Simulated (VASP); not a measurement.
Input of a VASP 6.6.1 run:

File INCAR:

```
SYSTEM = MoSeS
PREC = Accurate ; ENCUT = 600
EDIFF = 1E-6 ; ISMEAR = 0
SIGMA = 0.03 ; LREAL = .False.
LASPH = .True. ; NELM = 150
ALGO = Normal ; ISIF = 3
LWAVE = .False. ; LCHARG = .False.
ISPIN = 2 ; MAGMOM = 1 0 0
LORBIT = 11 ; LMAXMIX = 4
GGA = PE ; IVDW = 12
IBRION = 2 ; NSW = 90
EDIFFG = -0.01 ; AMIX = 0.2
BMIX = 1E-4 ; AMIX_MAG = 0.8
BMIX_MAG = 1E-4 ; LATTICE_CONSTRAINTS = .TRUE. .TRUE. .FALSE.
```

Contents of KPOINTS:

```
regular mesh
0
Gamma
  12 12 1
  0 0 0
```

Contents of POSCAR:

```
MoSeS
1.0
    3.4394182400      0.0000000000      0.0000000000
   -1.7197091200      2.9786235700      0.0000000000
    0.0000000000      0.0000000000     21.2290008000
Mo S Se
1 1 1
Direct
    0.0000000000      0.0000000000      0.5000000000
    0.3333333300      0.6666666700      0.5760516400
    0.3333333300      0.6666666700      0.4239483600
```

Potentials or basis: VASP PAW PBE potentials, release 64 (Mo_sv, S, Se).

The run is started by

```bash
$ cat potpaw_PBE.64/Mo_sv/POTCAR potpaw_PBE.64/S/POTCAR potpaw_PBE.64/Se/POTCAR > POTCAR
$ mpirun -np 1 vasp_std > vasp.out
```

(1) Predict the relaxed cell.

(2) Predict the dispersion energy per atom.

(3) Predict the space group after relaxing (to 0.05 Å).

(4) Predict the net moment.

## Answers

(1) a = 3.219 Å, b = 3.219 Å, c = 21.229 Å, α = 90.00°, β = 90.00°, γ = 120.00°.

(2) -0.333 eV.

(3) P3m1 (No. 156).

(4) 0.00 μB per cell.

Timing: the PBE+D3(BJ) cell relaxation behind this (3 atoms in its input) needed 12 min on one MPI rank of Intel Xeon Platinum 8488C (Sapphire Rapids). The host was shared with other jobs, which can slow a run.
